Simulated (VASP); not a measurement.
Consider the following.

```
CELL_PARAMETERS angstrom
     -1.39150     1.39150     1.39150
      1.39150    -1.39150     1.39150
      1.39150     1.39150    -1.39150
ATOMIC_POSITIONS crystal
  Fe 0.00000 0.00000 0.00000
```
Starting moments (μB, in the order of the record's atoms Fe): 2.1.

Calculation: PBEsol GGA, VASP's PBE PAW potentials (set 64) (plane waves; VASP). Numerical set-up: 480 eV cut-off, 22×22×22 Γ-centred mesh, first-order Methfessel-Paxton smearing of 0.10 eV, potentials Fe.

Each row applies one change to this cell, which was relaxed at other settings and keeps the small stress of the first row; at a fixed cut-off the stress holds a Pulay part, so it need not integrate to ΔE exactly. Stress is in GPa, positive when the cell is compressed.

```
change                                    ΔE (meV/atom)         σxx         σyy         σzz  largest shear component, with its sign (GPa)  largest force (eV/Å)  moment (μB)
----------------------------------------  -------------  ----------  ----------  ----------  --------------------------------------------  --------------------  -----------
none                                                0.0        1.53        1.53        1.53                                          0.00                 0.000         2.14
biaxial strain of +0.5 % in the xy plane           -0.2       -1.17       -1.17       -0.47                                          0.00                 0.000         2.14
biaxial strain of -0.5 % in the xy plane            2.0        4.25        4.25        3.58                                          0.00                 0.000         2.13
biaxial strain of +1.0 % in the xy plane            1.5       -3.74       -3.74       -2.35                                          0.00                 0.000         2.15
biaxial strain of -1.0 % in the xy plane            5.9        6.96        6.96        5.68                                          0.00                 0.000         2.11
biaxial strain of +1.5 % in the xy plane            4.9       -6.09       -6.09       -4.06                                          0.00                 0.000         2.15
biaxial strain of -1.5 % in the xy plane     (withheld)  (withheld)  (withheld)  (withheld)                                    (withheld)            (withheld)   (withheld)
biaxial strain of +2.0 % in the xy plane            9.8       -8.23       -8.23       -5.61                                          0.00                 0.000         2.16
biaxial strain of -2.0 % in the xy plane           18.8       12.21       12.21        9.55                                          0.00                 0.000         2.05
biaxial strain of +2.5 % in the xy plane     (withheld)  (withheld)  (withheld)  (withheld)                                    (withheld)            (withheld)   (withheld)
biaxial strain of -2.5 % in the xy plane           27.7       15.03       15.03       11.42                                          0.00                 0.000         2.02
biaxial strain of +3.0 % in the xy plane           23.8      -11.93      -11.93       -8.34                                          0.00                 0.000         2.20
biaxial strain of -3.0 % in the xy plane           38.5       18.18       18.18       13.50                                          0.00                 0.000         1.99
```

Problem. Complete the blanks.

Solution. 
- biaxial strain of +2.5 % in the xy plane, ΔE (meV/atom): 16.1
- biaxial strain of +2.5 % in the xy plane, σxx: -10.16
- biaxial strain of +2.5 % in the xy plane, σyy: -10.16
- biaxial strain of +2.5 % in the xy plane, σzz: -7.03
- biaxial strain of +2.5 % in the xy plane, largest shear component, with its sign (GPa): 0.00
- biaxial strain of +2.5 % in the xy plane, largest force (eV/Å): 0.000
- biaxial strain of +2.5 % in the xy plane, moment (μB): 2.18
- biaxial strain of -1.5 % in the xy plane, ΔE (meV/atom): 11.5
- biaxial strain of -1.5 % in the xy plane, σxx: 9.57
- biaxial strain of -1.5 % in the xy plane, σyy: 9.57
- biaxial strain of -1.5 % in the xy plane, σzz: 7.68
- biaxial strain of -1.5 % in the xy plane, largest shear component, with its sign (GPa): 0.00
- biaxial strain of -1.5 % in the xy plane, largest force (eV/Å): 0.000
- biaxial strain of -1.5 % in the xy plane, moment (μB): 2.09

Failed runs are left out, and for metals the shear rows, which the mesh's noise covers.

The compound is Fe in the bcc structure. The spin order is the one that the start imposed; others were not tried in this run.
